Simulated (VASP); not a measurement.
# Lattice of Cs3Be across functionals and dispersion corrections

How much does the cell of Cs3Be depend on the functional? The levels: PBE, LDA, PBEsol, r2SCAN, PBE + D3(BJ), RPBE + D3, vdW-DF, r2SCAN + D3(BJ) and TPSS + TS. The cell is invented: it takes the structure of a Materials Project entry for Cs3Hg (space group 221 there), with some of its atoms replaced by other elements, volume scaled by an estimate. It may not be a known or stable phase. LASPH is on for some levels and off for others; the table marks which.

Main program and level: VASP 6.6.1; PBE; plane waves and PAW (Cs_sv, Be), in the first sound run; inputs show where later runs differ.

**1. The structure**

Before any relaxation, the start is as follows. The structure is cubic, space group Pm-3m (No. 221). Conventional cell: a = 6.684 Å, b = 6.684 Å, c = 6.684 Å, α = 90.00°, β = 90.00°, γ = 90.00°. Cs has 4 Be at 4.73 Å and 8 Cs at 4.73 Å nearest. Be has 12 Cs at 4.73 Å nearest. It derives from Cs3Hg. it takes the structure of a Materials Project entry for Cs3Hg (space group 221 there), with some of its atoms replaced by other elements, volume scaled by an estimate. Farther neighbours are not listed.

Structure file:

```cif
data_structure
_symmetry_space_group_name_H-M 'Pm-3m'
_symmetry_Int_Tables_number 221
_cell_length_a 6.6841
_cell_length_b 6.6841
_cell_length_c 6.6841
_cell_angle_alpha 90.000
_cell_angle_beta 90.000
_cell_angle_gamma 90.000
_cell_volume 298.62
loop_
_atom_site_label
_atom_site_type_symbol
_atom_site_symmetry_multiplicity
_atom_site_Wyckoff_symbol
_atom_site_fract_x
_atom_site_fract_y
_atom_site_fract_z
_atom_site_occupancy
Cs1 Cs 3 c 0.00000 0.50000 0.50000 1
Be1 Be 1 a 0.00000 0.00000 0.00000 1
```

**2. Rough relaxation of the start cell**

The start is only an estimate, so a cheap relaxation brings it near a minimum before any careful run. PBE, the usual starting point, adds the gradient of the density.

Input file INCAR:

```
SYSTEM = Cs3Be
PREC = Normal
ENCUT = 400
EDIFF = 1E-05
NELM = 60
ISMEAR = -1
SIGMA = 0.05
LREAL = .FALSE.
ALGO = Fast
GGA = PE
NBANDS = 20
LORBIT = 11
LWAVE = .FALSE.
LCHARG = .FALSE.
KPAR = 2
IBRION = 2
NSW = 40
ISIF = 3
EDIFFG = -0.04
```

Input file POSCAR:

```
Cs3Be
1.0
    6.6840740000      0.0000000000      0.0000000000
    0.0000000000      6.6840740000      0.0000000000
    0.0000000000      0.0000000000      6.6840740000
Cs Be
3 1
Direct
    0.0000000000      0.5000000000      0.5000000000
    0.5000000000      0.0000000000      0.5000000000
    0.5000000000      0.5000000000      0.0000000000
    0.0000000000      0.0000000000      0.0000000000
```

Input file KPOINTS:

```
Automatic mesh
0
Gamma
3 3 3
0 0 0
```

The projector-augmented-wave data sets are Cs_sv and Be (PBE family, release 64).

The run is started by

```
> mpirun -np 2 vasp_std
```

Numbers of over 12 decimals in the logs are rounded to 6 here.

Output:

```text
[banner, memory and clock lines left out]
running    2 mpi-ranks, on    1 nodes
 distrk:  each k-point on    1 cores,    2 groups
 distr:  one band on    1 cores,    1 groups

 POSCAR found type information on POSCAR CsBe
 POSCAR found :  2 types and       4 ions
 LDA part: xc-table for (Slater+PW92), standard interpolation
 POSCAR, INCAR and KPOINTS ok, starting setup
 FFT: planning ... GRIDC
 FFT: planning ... GRID_SOFT
 FFT: planning ... GRID
 WAVECAR not read
 entering main loop
       N       E                     dE             d eps       ncg     rms          rms(c)
DAV:   1     0.202553934690E+03    0.20255E+03   -0.87467E+03   160   0.863E+02
DAV:   2     0.235462880170E+02   -0.17901E+03   -0.17644E+03   204   0.183E+02
DAV:   3    -0.313589443930E+01   -0.26682E+02   -0.26593E+02   188   0.764E+01
DAV:   4    -0.361536907564E+01   -0.47947E+00   -0.47864E+00   192   0.135E+01
DAV:   5    -0.362310352646E+01   -0.77345E-02   -0.77276E-02   224   0.150E+00    0.106E+00
RMM:   6    -0.345904141819E+01    0.16406E+00   -0.31314E-01   175   0.105E+00    0.442E-01
RMM:   7    -0.346014809352E+01   -0.11067E-02   -0.15557E-01   183   0.805E-01    0.313E-01
RMM:   8    -0.346541939038E+01   -0.52713E-02   -0.15168E-02   169   0.487E-01    0.976E-02
RMM:   9    -0.346497989509E+01    0.43950E-03   -0.13379E-02   182   0.281E-01    0.442E-02
RMM:  10    -0.346493771878E+01    0.42176E-04   -0.15738E-03   172   0.114E-01    0.294E-02
RMM:  11    -0.346488501332E+01    0.52705E-04   -0.31745E-04   181   0.687E-02    0.116E-02
RMM:  12    -0.346487846449E+01    0.65488E-05   -0.59006E-05   131   0.264E-02
   1 F= -.34648785E+01 E0= -.34513194E+01  d E =-.346488E+01
 curvature:   0.00 expect dE= 0.000E+00 dE for cont linesearch  0.000E+00
 trial: gam= 0.00000 g(F)=  0.000E+00 g(S)=  0.544E-02 ort = 0.000E+00 (trialstep = 0.100E+01)
 search vector abs. value=  0.544E-02
 bond charge predicted
       N       E                     dE             d eps       ncg     rms          rms(c)
DAV:   1    -0.350175875113E+01   -0.36874E-01   -0.67605E-01   184   0.395E+00    0.744E-01
RMM:   2    -0.347760067054E+01    0.24158E-01   -0.35326E-02   176   0.937E-01    0.363E-01
RMM:   3    -0.346955183367E+01    0.80488E-02   -0.38303E-02   164   0.901E-01    0.768E-02
RMM:   4    -0.346976363400E+01   -0.21180E-03   -0.21109E-03   183   0.266E-01    0.371E-02
RMM:   5    -0.346979619273E+01   -0.32559E-04   -0.41193E-04   180   0.105E-01    0.175E-02
RMM:   6    -0.346980073093E+01   -0.45382E-05   -0.56256E-05   136   0.408E-02
   2 F= -.34698007E+01 E0= -.34562715E+01  d E =-.492227E-02
[...]
3 F= -.34765435E+01 E0= -.34630985E+01  d E =-.116650E-01
 curvature:  -1.70 expect dE=-0.302E-02 dE for cont linesearch -0.302E-02
 ZBRENT: increasing intervall
 opt :   6.2814  next Energy=    -3.483417 (dE=-0.185E-01)
 bond charge predicted
       N       E                     dE             d eps       ncg     rms          rms(c)
DAV:   1    -0.390109245084E+01   -0.42454E+00   -0.88251E+00   160   0.145E+01    0.270E+00
RMM:   2    -0.358137918885E+01    0.31971E+00   -0.44827E-01   176   0.340E+00    0.131E+00
RMM:   3    -0.347944371417E+01    0.10194E+00   -0.49699E-01   163   0.325E+00    0.280E-01
RMM:   4    -0.348164705046E+01   -0.22033E-02   -0.26343E-02   183   0.976E-01    0.138E-01
RMM:   5    -0.348195515098E+01   -0.30810E-03   -0.51571E-03   180   0.377E-01    0.779E-02
RMM:   6    -0.348202539632E+01   -0.70245E-04   -0.67474E-04   183   0.146E-01    0.302E-02
RMM:   7    -0.348200749090E+01    0.17905E-04   -0.12257E-04   168   0.591E-02    0.778E-03
RMM:   8    -0.348200531283E+01    0.21781E-05   -0.18150E-05   120   0.251E-02
   4 F= -.34820053E+01 E0= -.34686175E+01  d E =-.171268E-01
 curvature:  -3.87 expect dE=-0.151E-04 dE for cont linesearch -0.151E-04
 trial: gam= 0.00000 g(F)=  0.218E-66 g(S)=  0.391E-05 ort =-0.146E-03 (trialstep = 0.206E+01)
 search vector abs. value=  0.391E-05
 reached required accuracy - stopping structural energy minimisation
```

It took 9.8 s on 2 MPI ranks of Intel Xeon 6975P-C (Granite Rapids), shared host; peak memory 0.4 GiB; 19 s of CPU time.

The logs omit lines about the potential files and the build; timing stands in the text.

Parts of OUTCAR (step 2):

```text
ion  position               nearest neighbor table
   1  0.000  0.500  0.500-
   2  0.500  0.000  0.500-
   3  0.500  0.500  0.000-
   4  0.000  0.000  0.000-

  LATTYP: Found a simple cubic cell.
 ALAT       =     6.6840740000

 Subroutine GETGRP returns: Found 48 space group operations
 (whereof 48 operations were pure point group operations)

The static configuration has the point symmetry O_h .

 Found      4 irreducible k-points:

   k-points           NKPTS =      4   k-points in BZ     NKDIM =      4   number of bands    NBANDS=     20

   dimension x,y,z NGX =    36 NGY =   36 NGZ =   36
   dimension x,y,z NGXF=    72 NGYF=   72 NGZF=   72

   ENCUT  =  400.0 eV  29.40 Ry    5.42 a.u.  10.90 10.90 10.90*2*pi/ulx,y,z

   NELECT =      29.0000    total number of electrons

 k-points in reciprocal lattice and weights: Automatic mesh
   0.00000000  0.00000000  0.00000000       0.037
   0.33333333  0.00000000  0.00000000       0.222
   0.33333333  0.33333333  0.00000000       0.444
   0.33333333  0.33333333  0.33333333       0.296

 average (electrostatic) potential at core
       1 -52.2519       2 -52.2519       3 -52.2519       4 -40.4509

 E-fermi :   1.1843

 k-point     1 :       0.0000    0.0000    0.0000
  band No.  band energies     occupation
    ...
     10      -9.1500      2.00000
     11      -9.1500      2.00000
     12      -9.1500      2.00000
     13      -1.8739      2.00000
     14       0.2834      2.00000
     15       2.0294      0.00000
     16       2.0294      0.00000
     17       2.0926      0.00000
     18       2.0926      0.00000
     19       2.0926      0.00000
    ...

 k-point     2 :       0.3333    0.0000    0.0000
  band No.  band energies     occupation
    ...
     11      -9.1804      2.00000
     12      -9.1804      2.00000
     13      -1.5790      2.00000
     14       0.3160      2.00000
     15       1.2388      0.50346
     16       1.7382      0.00003
     17       1.7382      0.00003
     18       2.6125      0.00000
     19       2.6842      0.00000
     20       2.8261      0.00000

 k-point     3 :       0.3333    0.3333    0.0000
  band No.  band energies     occupation
    ...
     11      -9.2092      2.00000
     12      -9.1493      2.00000
     13      -1.4147      2.00000
     14       0.5897      1.99999
     15       1.0194      1.92868
     16       1.5832      0.00069
     17       1.5852      0.00066
     18       2.6151      0.00000
     19       2.9340      0.00000
     20       3.1821      0.00000

  Total        0.0103966      0.0103966      0.0103966     -0.0000000     -0.0000000      0.0000000
  in kB        0.0609965      0.0609965      0.0609965     -0.0000000     -0.0000000      0.0000000
  external PRESSURE =       0.0609965 kB  Pullay stress =       0.0000000 kB

  energy-cutoff  :      400.00
  volume of cell :      273.08
      direct lattice vectors                 reciprocal lattice vectors
     6.487818034  0.000000000  0.000000000     0.154135026  0.000000000 -0.000000000
    -0.000000000  6.487818034 -0.000000000    -0.000000000  0.154135026  0.000000000
     0.000000000 -0.000000000  6.487818034    -0.000000000  0.000000000  0.154135026

 POSITION                                       TOTAL-FORCE (eV/Angst)
 -----------------------------------------------------------------------------------
      0.00000      3.24391      3.24391        -0.000000     -0.000000      0.000000
      3.24391     -0.00000      3.24391         0.000000     -0.000000      0.000000
      3.24391      3.24391      0.00000         0.000000      0.000000      0.000000
      0.00000      0.00000      0.00000         0.000000      0.000000      0.000000
 -----------------------------------------------------------------------------------
    total drift:                                0.000000      0.000000      0.000000

  FREE ENERGIE OF THE ION-ELECTRON SYSTEM (eV)
  ---------------------------------------------------
  free  energy   TOTEN  =        -3.4820053128 eV

  energy  without entropy=       -3.4552296643  energy(sigma->0) =       -3.46861749

 reached required accuracy - stopping structural energy minimisation

 total charge
# of ion       s       p       d       tot
------------------------------------------
    1        1.864   4.670   0.023   6.557
    2        1.864   4.670   0.023   6.557
    3        1.864   4.670   0.023   6.557
    4        0.514   0.158   0.000   0.673
--------------------------------------------------
tot          6.105  14.170   0.070  20.345

[... 1 further part left out ...]
```

CONTCAR:

```
Cs3Be
   1.00000000000000
     6.4878180344632170    0.0000000000000000    0.0000000000000000
    -0.0000000000000000    6.4878180344632170   -0.0000000000000000
     0.0000000000000000   -0.0000000000000000    6.4878180344632170
  Cs              Be
     3     1
Direct
     0.0000000000000000    0.5000000000000000    0.5000000000000000
     0.5000000000000000    0.0000000000000000    0.5000000000000000
     0.5000000000000000    0.5000000000000000    0.0000000000000000
     0.0000000000000000    0.0000000000000000    0.0000000000000000
```

This run has no spin polarisation. Its electron count is odd, so without a moment it is a metal by construction. The k-mesh is coarse for a metal. This relaxation is a rough one on cheap settings, only to bring the start near its minimum. After so large a change of volume the plane waves of the start cell no longer fit, so the final stress carries a basis-set error. The run keeps the 48 symmetry operations of its start, so it cannot find a distortion of lower symmetry.

The steps of the relaxation:

```tsv
step	energy less that of the first step (eV)	largest force (eV/Å)	pressure (GPa)	volume (Å³)
1	0.0000	0.0000	-0.21	298.62
2	-0.0049	0.0000	-0.17	294.46
3	-0.0117	0.0000	-0.12	287.21
4	-0.0171	0.0000	0.01	273.08
```

```tsv
conventional cell, symmetrised	before	after	change
a (Å)	6.684	6.488	-2.9 %
b (Å)	6.684	6.488	-2.9 %
c (Å)	6.684	6.488	-2.9 %
volume (Å³/atom)	74.66	68.27	-8.6 %
```

Final coordinates:

```
Cs Be
1.0
     6.48782    0.00000    0.00000
     0.00000    6.48782    0.00000
     0.00000    0.00000    6.48782
Cs Be
3 1
Direct
  0.00000 0.50000 0.50000
  0.50000 0.00000 0.50000
  0.50000 0.50000 0.00000
  0.00000 0.00000 0.00000
```

Numbers from this step:

* electrons: 29
* bands: 20
* irreducible k-points: 4
* symmetry operations: 48
* free energy (TOTEN): -3.482 eV
* energy at zero smearing: -3.469 eV
* Fermi energy: 1.184 eV
* pressure: 0.006100 GPa
* metallic: yes
* SCF cycles over all ionic steps: 33

It ends with forces that vanish by symmetry and a pressure of 0.01 GPa.

**3. Second relaxation**

A relaxation keeps the plane waves of the cell it began with, so it is repeated from the new cell, on a basis made for it.

INCAR is that of step 2.

Input file POSCAR:

```
Cs3Be
1.0
    6.4878180345      0.0000000000      0.0000000000
    0.0000000000      6.4878180345      0.0000000000
    0.0000000000      0.0000000000      6.4878180345
Cs Be
3 1
Direct
    0.0000000000      0.5000000000      0.5000000000
    0.5000000000      0.0000000000      0.5000000000
    0.5000000000      0.5000000000      0.0000000000
    0.0000000000      0.0000000000      0.0000000000
```

KPOINTS is that of step 2.

The run is started by

```
> mpirun -np 2 vasp_std
```

Output:

```text
[... set-up lines as in an earlier step ...]
 entering main loop
       N       E                     dE             d eps       ncg     rms          rms(c)
DAV:   1     0.190769125112E+03    0.19077E+03   -0.90391E+03   160   0.882E+02
DAV:   2     0.193224707974E+02   -0.17145E+03   -0.16906E+03   212   0.179E+02
DAV:   3    -0.328171061515E+01   -0.22604E+02   -0.22540E+02   188   0.713E+01
DAV:   4    -0.365959598433E+01   -0.37789E+00   -0.37734E+00   204   0.121E+01
DAV:   5    -0.366553098855E+01   -0.59350E-02   -0.59319E-02   220   0.134E+00    0.116E+00
RMM:   6    -0.347403892981E+01    0.19149E+00   -0.38708E-01   175   0.121E+00    0.459E-01
RMM:   7    -0.347485123493E+01   -0.81231E-03   -0.14074E-01   182   0.855E-01    0.326E-01
RMM:   8    -0.347948540957E+01   -0.46342E-02   -0.14771E-02   171   0.503E-01    0.954E-02
RMM:   9    -0.347989037875E+01   -0.40497E-03   -0.10668E-02   178   0.277E-01    0.388E-02
RMM:  10    -0.347992560606E+01   -0.35227E-04   -0.14539E-03   182   0.109E-01    0.292E-02
RMM:  11    -0.347988917436E+01    0.36432E-04   -0.31657E-04   178   0.691E-02    0.649E-03
RMM:  12    -0.347989498583E+01   -0.58115E-05   -0.37927E-05   130   0.254E-02
   1 F= -.34798950E+01 E0= -.34665099E+01  d E =-.347989E+01
 curvature:   0.00 expect dE= 0.000E+00 dE for cont linesearch  0.000E+00
 trial: gam= 0.00000 g(F)=  0.000E+00 g(S)=  0.648E-07 ort = 0.000E+00 (trialstep = 0.100E+01)
 search vector abs. value=  0.649E-07
 reached required accuracy - stopping structural energy minimisation
```

Elapsed: 2.8 s, on 2 MPI ranks; peak memory 0.33 GiB; 4.6 s of CPU time.

Parts of OUTCAR (step 3):

```text
  LATTYP: Found a simple cubic cell.
 ALAT       =     6.4878180345

The static configuration has the point symmetry O_h .

 Found      4 irreducible k-points:

   dimension x,y,z NGX =    32 NGY =   32 NGZ =   32
   dimension x,y,z NGXF=    64 NGYF=   64 NGZF=   64

   ENCUT  =  400.0 eV  29.40 Ry    5.42 a.u.  10.58 10.58 10.58*2*pi/ulx,y,z

   NELECT =      29.0000    total number of electrons

 E-fermi :   1.1843

 k-point     1 :       0.0000    0.0000    0.0000
  band No.  band energies     occupation
    ...
     10      -9.1489      2.00000
     11      -9.1489      2.00000
     12      -9.1489      2.00000
     13      -1.8742      2.00000
     14       0.2833      2.00000
     15       2.0292      0.00000
     16       2.0300      0.00000
     17       2.0927      0.00000
     18       2.0927      0.00000
     19       2.0928      0.00000
    ...

 k-point     2 :       0.3333    0.0000    0.0000
  band No.  band energies     occupation
    ...
     11      -9.1794      2.00000
     12      -9.1794      2.00000
     13      -1.5794      2.00000
     14       0.3158      2.00000
     15       1.2388      0.50296
     16       1.7386      0.00003
     17       1.7385      0.00003
     18       2.6125      0.00000
     19       2.6851      0.00000
     20       2.8223      0.00000

  Total       -0.0013384     -0.0013384     -0.0013384     -0.0000000     -0.0000000     -0.0000000
  in kB       -0.0078522     -0.0078522     -0.0078522     -0.0000000     -0.0000000     -0.0000000
  external PRESSURE =      -0.0078522 kB  Pullay stress =       0.0000000 kB

  energy-cutoff  :      400.00
  volume of cell :      273.08
      direct lattice vectors                 reciprocal lattice vectors
     6.487818035  0.000000000  0.000000000     0.154135026  0.000000000  0.000000000
     0.000000000  6.487818035  0.000000000     0.000000000  0.154135026  0.000000000
     0.000000000  0.000000000  6.487818035     0.000000000  0.000000000  0.154135026

 POSITION                                       TOTAL-FORCE (eV/Angst)
 -----------------------------------------------------------------------------------
      0.00000      3.24391      3.24391         0.000000      0.000000      0.000000
      3.24391      0.00000      3.24391         0.000000      0.000000      0.000000
      3.24391      3.24391      0.00000         0.000000      0.000000      0.000000
      0.00000      0.00000      0.00000         0.000000      0.000000      0.000000
 -----------------------------------------------------------------------------------
    total drift:                                0.000000     -0.000000     -0.000000

  FREE ENERGIE OF THE ION-ELECTRON SYSTEM (eV)
  ---------------------------------------------------
  free  energy   TOTEN  =        -3.4798949858 eV

  energy  without entropy=       -3.4531248241  energy(sigma->0) =       -3.46650990

 total charge
# of ion       s       p       d       tot
------------------------------------------
    1        1.865   4.671   0.023   6.559
    2        1.865   4.671   0.023   6.559
    3        1.865   4.671   0.023   6.559
    4        0.514   0.158   0.000   0.673
--------------------------------------------------
tot          6.110  14.171   0.070  20.351

[... 5 parts as in an earlier step ...]

[... 3 further parts left out ...]
```

Little changed from the start: no atom moved by 0.005 Å and no cell edge by 0.1 %.

Numbers from this step:

```yaml
free_energy_toten: -3.480 eV
energy_at_zero_smearing: -3.467 eV
pressure: -7.85e-4 GPa
scf_cycles_over_all_ionic_steps: 12
```

It ends with forces that vanish by symmetry and a pressure of 0.00 GPa. The volume moved by under 0.01 %: the run met its threshold at the first step.

(Continued in part 2 of 4.)

[Lines on the potential files, build, host, timing and source positions are cut from VASP's logs without a mark.]

[Logs are printed without paths, hosts, clocks, repeated set-up lines and the standing remarks that a program may print on its own settings, such as how far it seeks lower states.]

[Hosts, paths, dates, database ids (printed as entryN), source tags and the programs' standing remarks are cut or masked in the printed files.]

[A measured line is paired with the nearest computed mode of its activity, which favours agreement.]

[In band tables of VASP the shares of atoms and orbitals are scaled to a sum of 1 inside the atoms' spheres.]
